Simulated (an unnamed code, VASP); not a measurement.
# Cross-check of Sn2C between VASP and the unnamed code

Wanted: the spread between two codes on one cell, functional and k mesh. The cell is generated by rule, not measured, and may not be a known phase. The cell is taken from a series of runs on this material, whose earlier steps may have relaxed, scaled, displaced or heated it; both programs get it as it stands.

Main program and level: unnamed code; plane waves, with VASP 6.6.1 beside it; PBEsol.

The structure was built from a prototype and need not be the compound's stable phase.

## (1) Set-up

It takes space group Fm-3m (No. 225, cubic). Conventional cell: a = 6.256 Å, b = 6.256 Å, c = 6.256 Å, α = 90.00°, β = 90.00°, γ = 90.00°. Nearest to C lie 8 Sn at 2.71 Å. Nearest to Sn lie 4 C at 2.71 Å. Farther neighbours are not listed.

Structure file:

```xyz
3
Lattice="0.0000 3.1281 3.1281 3.1281 0.0000 3.1281 3.1281 3.1281 0.0000" Properties=species:S:1:pos:R:3 pbc="T T T"
C     0.0000    0.0000    0.0000
Sn    1.5640    1.5640    1.5640
Sn    4.6921    4.6921    4.6921
```

## (2) VASP: zone-centre phonons, PBEsol

Second derivatives magnify differences that forces hide, and they need a tight electronic threshold.

Lines of VASP's logs that name or quote its potential files are left out.

Input file INCAR:

```
SYSTEM = Sn2C
PREC = Accurate
ENCUT = 600
EDIFF = 1E-08
NELM = 120
ISMEAR = 1
SIGMA = 0.2
LREAL = .FALSE.
ALGO = Normal
GGA = PS
NBANDS = 22
LORBIT = 11
LWAVE = .FALSE.
LCHARG = .FALSE.
ISIF = 2
IBRION = 8
LASPH = .TRUE.
GGA_COMPAT = .FALSE.
KPAR = 2
```

Input file POSCAR:

```
Sn2C
1.0
    0.0000000000      3.1280718686      3.1280718686
    3.1280718686      0.0000000000      3.1280718686
    3.1280718686      3.1280718686      0.0000000000
C Sn
1 2
Direct
    0.0000000000      0.0000000000      0.0000000000
    0.2500000000      0.2500000000      0.2500000000
    0.7500000000      0.7500000000      0.7500000000
```

Input file KPOINTS:

```
Automatic mesh
0
Gamma
12 12 12
0 0 0
```

PAW data sets: C and Sn_d (PBE family, release 64).

Run with:

```sh
> mpirun -np 2 vasp_std
```

Numbers of over 12 decimals in the logs are rounded to 6 here.

What it wrote:

```text
[banner, memory and clock lines left out]
running    2 mpi-ranks, on    1 nodes
 distrk:  each k-point on    1 cores,    2 groups
 distr:  one band on    1 cores,    1 groups

 POSCAR found type information on POSCAR C Sn
 POSCAR found :  2 types and       3 ions
|                                                                             |
|               ----> ADVICE to this user running VASP <----                  |
|                                                                             |
|     You enforced a specific xc type in the INCAR file but a different       |
|     [... a line on the potential file left out ...]
|     I HOPE YOU KNOW WHAT YOU ARE DOING!                                     |
|                                                                             |

 LDA part: xc-table for (Slater+PW92), standard interpolation
 POSCAR, INCAR and KPOINTS ok, starting setup
 FFT: planning ... GRIDC
 FFT: planning ... GRID_SOFT
 FFT: planning ... GRID
 WAVECAR not read
 entering main loop
       N       E                     dE             d eps       ncg     rms          rms(c)
DAV:   1     0.261732390921E+03    0.26173E+03   -0.17804E+04  3210   0.245E+03
DAV:   2     0.154894108719E+02   -0.24624E+03   -0.23832E+03  3198   0.508E+02
DAV:   3    -0.136392334660E+02   -0.29129E+02   -0.27759E+02  3908   0.149E+02
DAV:   4    -0.149070050309E+02   -0.12678E+01   -0.12529E+01  3468   0.324E+01
DAV:   5    -0.149489331360E+02   -0.41928E-01   -0.41917E-01  4118   0.597E+00    0.478E+00
DAV:   6    -0.142615734315E+02    0.68736E+00   -0.20323E+00  4336   0.119E+01    0.300E+00
DAV:   7    -0.141311974209E+02    0.13038E+00   -0.40867E-01  3586   0.368E+00    0.130E+00
DAV:   8    -0.141244048786E+02    0.67925E-02   -0.20550E-01  3350   0.188E+00    0.508E-01
DAV:   9    -0.141140458328E+02    0.10359E-01   -0.14451E-02  3832   0.890E-01    0.117E-01
DAV:  10    -0.141145075003E+02   -0.46167E-03   -0.42886E-03  3474   0.346E-01    0.345E-02
DAV:  11    -0.141145029321E+02    0.45682E-05   -0.13894E-04  4500   0.740E-02    0.113E-02
DAV:  12    -0.141145004556E+02    0.24765E-05   -0.15911E-05  3774   0.233E-02    0.835E-03
DAV:  13    -0.141144984963E+02    0.19593E-05   -0.16578E-06  3630   0.587E-03    0.283E-03
DAV:  14    -0.141144982573E+02    0.23896E-06   -0.37271E-07  3644   0.418E-03    0.361E-04
DAV:  15    -0.141144982587E+02   -0.13133E-08   -0.44765E-08  2880   0.112E-03
   1 F= -.14114498E+02 E0= -.14115284E+02  d E =0.235581E-02
 Linear response reoptimize wavefunctions to high precision
DAV:   1    -0.141144982558E+02    0.28426E-08   -0.28634E-09  2478   0.708E-04
DAV:   2    -0.141144982560E+02   -0.13461E-09   -0.90874E-10  1848   0.224E-04
DAV:   3    -0.141144982559E+02    0.43656E-10   -0.13994E-10  1812   0.124E-04
 Linear response DOF=           2
 Linear response progress:
  Degree of freedom:   1/  2
       N       E                     dE             d eps       ncg     rms          rms(c)
RMM:   1    -0.106790096085E+00   -0.10679E+00    0.39842E-02 12611   0.134E+00
RMM:   2    -0.103811983235E+00    0.29781E-02   -0.35323E-03 11202   0.297E-01    0.509E-02
RMM:   3    -0.103955624284E+00   -0.14364E-03   -0.15989E-04 12825   0.812E-02    0.293E-02
RMM:   4    -0.104073416896E+00   -0.11779E-03   -0.42625E-05 12841   0.429E-02    0.908E-03
RMM:   5    -0.104056000926E+00    0.17416E-04   -0.21612E-06 13137   0.110E-02    0.204E-03
RMM:   6    -0.104054464843E+00    0.15361E-05   -0.14818E-07 13108   0.235E-03    0.105E-03
RMM:   7    -0.104055832717E+00   -0.13679E-05   -0.93277E-09 13123   0.830E-04    0.381E-04
RMM:   8    -0.104057420182E+00   -0.15875E-05    0.20544E-08 13316   0.307E-04    0.592E-05
RMM:   9    -0.104057333231E+00    0.86951E-07    0.76744E-08 13581   0.112E-04    0.212E-05
RMM:  10    -0.104057300318E+00    0.32913E-07    0.32975E-08 13802   0.403E-05    0.706E-06
RMM:  11    -0.104057286221E+00    0.14098E-07    0.48901E-08 13715   0.185E-05    0.160E-06
RMM:  12    -0.104057284743E+00    0.14775E-08   -0.32590E-09 12795   0.101E-05    0.650E-07
 first order change of Fermi-energy   0.11890E-02
 force on displaced ion       1 direction 1 :   0.292   0.000   0.000
 Linear response progress:
  Degree of freedom:   2/  2
       N       E                     dE             d eps       ncg     rms          rms(c)
RMM:   1    -0.213892401586E+00   -0.21389E+00    0.54209E-01 15473   0.101E+01
RMM:   2    -0.219838517701E+00   -0.59461E-02   -0.17447E-02 21581   0.103E+00    0.485E-02
RMM:   3    -0.219899073866E+00   -0.60556E-04   -0.13518E-03 22097   0.290E-01    0.200E-02
RMM:   4    -0.219769713423E+00    0.12936E-03   -0.97367E-05 23420   0.822E-02    0.877E-03
RMM:   5    -0.219743474864E+00    0.26239E-04    0.14449E-05 23028   0.257E-02    0.397E-03
RMM:   6    -0.219741862382E+00    0.16125E-05    0.12502E-05 23254   0.810E-03    0.102E-03
RMM:   7    -0.219745647536E+00   -0.37852E-05    0.72589E-06 23466   0.301E-03    0.323E-04
RMM:   8    -0.219744149322E+00    0.14982E-05    0.44901E-06 23634   0.112E-03    0.108E-04
RMM:   9    -0.219743754178E+00    0.39514E-06    0.31027E-06 24759   0.469E-04    0.553E-05
RMM:  10    -0.219743705662E+00    0.48516E-07    0.14703E-06 24779   0.213E-04    0.184E-05
RMM:  11    -0.219743654300E+00    0.51361E-07    0.87352E-07 24907   0.108E-04    0.919E-06
RMM:  12    -0.219743699172E+00   -0.44871E-07    0.42549E-07 25148   0.604E-05    0.205E-06
RMM:  13    -0.219743697715E+00    0.14565E-08    0.28672E-07 23648   0.384E-05    0.182E-06
RMM:  14    -0.219743678353E+00    0.19362E-07    0.12959E-07 22931   0.286E-05    0.486E-07
RMM:  15    -0.219743656914E+00    0.21439E-07    0.86492E-08 22137   0.229E-05    0.871E-07
RMM:  16    -0.219743678969E+00   -0.22055E-07    0.38655E-08 16808   0.195E-05    0.170E-07
RMM:  17    -0.219743680136E+00   -0.11670E-08    0.31978E-08 11500   0.176E-05    0.215E-07
 first order change of Fermi-energy  -0.77033E-04
 force on displaced ion       2 direction 1 :  -3.380  -0.000  -0.000
 Linear response finished
```

Parts of OUTCAR (step 2):

```text
ion  position               nearest neighbor table
   1  0.000  0.000  0.000-   2 2.71   3 2.71   3 2.71   3 2.71   3 2.71   2 2.71   2 2.71   2 2.71

  LATTYP: Found a face centered cubic cell.
 ALAT       =     6.2561437372

 Subroutine GETGRP returns: Found 48 space group operations
 (whereof 48 operations were pure point group operations)

The static configuration has the point symmetry O_h .

 Found     72 irreducible k-points:

   k-points           NKPTS =     72   k-points in BZ     NKDIM =     72   number of bands    NBANDS=     22

   dimension x,y,z NGX =    36 NGY =   36 NGZ =   36
   dimension x,y,z NGXF=    72 NGYF=   72 NGZF=   72

   ENCUT  =  600.0 eV  44.10 Ry    6.64 a.u.   8.84  8.84  8.84*2*pi/ulx,y,z

   NELECT =      32.0000    total number of electrons

 k-points in reciprocal lattice and weights: Automatic mesh
   0.00000000  0.00000000  0.00000000       0.001
   0.08333333  0.00000000  0.00000000       0.005
   0.16666667  0.00000000  0.00000000       0.005
   0.25000000  0.00000000  0.00000000       0.005
   0.33333333  0.00000000  0.00000000       0.005
   0.41666667  0.00000000  0.00000000       0.005
   0.50000000  0.00000000  0.00000000       0.002
   0.08333333  0.08333333  0.00000000       0.003
   0.16666667  0.08333333  0.00000000       0.014
[...]
-0.33333333  0.50000000  0.16666667       0.007
  -0.25000000  0.50000000  0.25000000       0.003

 average (electrostatic) potential at core
       1 -48.0069       2 -98.9427       3 -98.9427

  Total        0.0096343      0.0096343      0.0096343     -0.0000000      0.0000000     -0.0000000
  in kB        0.2521573      0.2521573      0.2521573     -0.0000000      0.0000000     -0.0000000
  external PRESSURE =       0.2521573 kB  Pullay stress =       0.0000000 kB

  energy-cutoff  :      600.00
  volume of cell :       61.22
      direct lattice vectors                 reciprocal lattice vectors
     0.000000000  3.128071869  3.128071869    -0.159842875  0.159842875  0.159842875
     3.128071869  0.000000000  3.128071869     0.159842875 -0.159842875  0.159842875
     3.128071869  3.128071869  0.000000000     0.159842875  0.159842875 -0.159842875

 POSITION                                       TOTAL-FORCE (eV/Angst)
 -----------------------------------------------------------------------------------
      0.00000      0.00000      0.00000         0.000000     -0.000000      0.000000
      1.56404      1.56404      1.56404         0.000000      0.000000      0.000000
      4.69211      4.69211      4.69211        -0.000000     -0.000000     -0.000000
 -----------------------------------------------------------------------------------
    total drift:                                0.000000      0.000000      0.000000

 Eigenvectors and eigenvalues of the dynamical matrix
 ----------------------------------------------------

   1 f  =    3.768723 THz    23.679585 2PiTHz  125.711070 cm-1    15.586179 meV
             X         Y         Z           dx          dy          dz
      0.000000  0.000000  0.000000    -0.000000    0.000000   -0.000000
      1.564036  1.564036  1.564036    -0.704748    0.057707   -0.000000
      4.692108  4.692108  4.692108     0.704748   -0.057707   -0.000000

   2 f  =    3.768723 THz    23.679585 2PiTHz  125.711070 cm-1    15.586179 meV
             X         Y         Z           dx          dy          dz
      0.000000  0.000000  0.000000    -0.000000    0.000000   -0.000000
      1.564036  1.564036  1.564036    -0.057707   -0.704748    0.000000
      4.692108  4.692108  4.692108     0.057707    0.704748    0.000000

   3 f  =    3.768723 THz    23.679585 2PiTHz  125.711070 cm-1    15.586179 meV
             X         Y         Z           dx          dy          dz
      0.000000  0.000000  0.000000    -0.000000   -0.000000   -0.000000
      1.564036  1.564036  1.564036     0.000000    0.000000   -0.707107
      4.692108  4.692108  4.692108    -0.000000   -0.000000    0.707107

   4 f  =    0.012094 THz     0.075990 2PiTHz    0.403419 cm-1     0.050018 meV
             X         Y         Z           dx          dy          dz
      0.000000  0.000000  0.000000    -0.025430   -0.134912    0.165079
      1.564036  1.564036  1.564036    -0.081798   -0.433951    0.530986
      4.692108  4.692108  4.692108    -0.081798   -0.433951    0.530986

   5 f  =    0.012094 THz     0.075990 2PiTHz    0.403419 cm-1     0.050018 meV
             X         Y         Z           dx          dy          dz
      0.000000  0.000000  0.000000     0.025536    0.163125    0.137249
      1.564036  1.564036  1.564036     0.082137    0.524700    0.441467
      4.692108  4.692108  4.692108     0.082137    0.524700    0.441467

   6 f  =    0.012094 THz     0.075990 2PiTHz    0.403419 cm-1     0.050018 meV
             X         Y         Z           dx          dy          dz
      0.000000  0.000000  0.000000     0.211661   -0.035889    0.003275
      1.564036  1.564036  1.564036     0.680818   -0.115440    0.010536
      4.692108  4.692108  4.692108     0.680818   -0.115440    0.010536

   7 f/i=    2.494827 THz    15.675461 2PiTHz   83.218472 cm-1    10.317771 meV
             X         Y         Z           dx          dy          dz
      0.000000  0.000000  0.000000    -0.039718    0.000818    0.975870
      1.564036  1.564036  1.564036     0.006174   -0.000127   -0.151695
      4.692108  4.692108  4.692108     0.006174   -0.000127   -0.151695

   8 f/i=    2.494827 THz    15.675461 2PiTHz   83.218472 cm-1    10.317771 meV
             X         Y         Z           dx          dy          dz
      0.000000  0.000000  0.000000     0.027531    0.976290    0.000302
      1.564036  1.564036  1.564036    -0.004280   -0.151761   -0.000047
      4.692108  4.692108  4.692108    -0.004280   -0.151761   -0.000047

   9 f/i=    2.494827 THz    15.675461 2PiTHz   83.218472 cm-1    10.317771 meV
             X         Y         Z           dx          dy          dz
      0.000000  0.000000  0.000000    -0.975482    0.027521   -0.039725
      1.564036  1.564036  1.564036     0.151635   -0.004278    0.006175
      4.692108  4.692108  4.692108     0.151635   -0.004278    0.006175

 ELASTIC MODULI CONTR FROM IONIC RELAXATION (kBar)
 Direction    XX          YY          ZZ          XY          YZ          ZX
 --------------------------------------------------------------------------------
 XX          -0.0000     -0.0000      0.0000     -0.0000     -0.0000      0.0000
 YY          -0.0000     -0.0000     -0.0000      0.0000     -0.0000      0.0000
 ZZ           0.0000     -0.0000     -0.0000      0.0000      0.0000      0.0000
 XY          -0.0000      0.0000      0.0000     -0.4831     -0.0000     -0.0000
 YZ          -0.0000     -0.0000      0.0000     -0.0000     -0.4831      0.0000
 ZX           0.0000      0.0000      0.0000     -0.0000      0.0000     -0.4831
 --------------------------------------------------------------------------------
```

(Continued in part 2 of 2.)

[Lines on the potential files, build, host, timing and source positions are cut from VASP's logs without a mark.]

[Logs are printed without paths, hosts, clocks, repeated set-up lines and the standing remarks that a program may print on its own settings, such as how far it seeks lower states.]

[Hosts, paths, dates, database ids (printed as entryN), source tags and the programs' standing remarks are cut or masked in the printed files.]

[VASP runs that did not converge can be left out without a line of their own.]
